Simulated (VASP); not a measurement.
Consider the following.

```
AlFe
1.0
    2.91000     0.00000     0.00000
    0.00000     2.91000     0.00000
    0.00000     0.00000     2.91000
Al Fe
1 1
Direct
  0.54124   0.51718   0.50000
  0.00000   0.00000   0.00000
```

Method: PBE GGA, VASP's PBE PAW potentials (set 64) (plane waves; VASP). Numerical set-up: 400 eV cut-off, 9×9×9 Γ-centred mesh, first-order Methfessel-Paxton smearing of 0.10 eV, potentials Al Fe.

### Question
The ions are relaxed. Predict the relaxed structure.

### Answer

```
AlFe
1.0
    2.91000     0.00000     0.00000
    0.00000     2.91000     0.00000
    0.00000     0.00000     2.91000
Al Fe
1 1
Direct
  0.52055   0.50849   0.50000
  0.02068   0.00870   0.00000
```
Space group Pm-3m (221), at a tolerance of 0.03 Å.

### Question
How much energy does the relaxation gain?

### Answer
The energy (σ→0) changes by -30.0 meV/atom, in 5 ionic steps.

The compound is FeAl in the CsCl type structure. In the starting cell atoms are displaced from their ideal sites. This run relaxes the ions in a fixed cell. Symmetry was kept, so distortions that lower it aren't found. The run is not spin-polarised, so no magnetic state was tried. The electron count is odd and the run is not spin-polarised, which forces a metal.
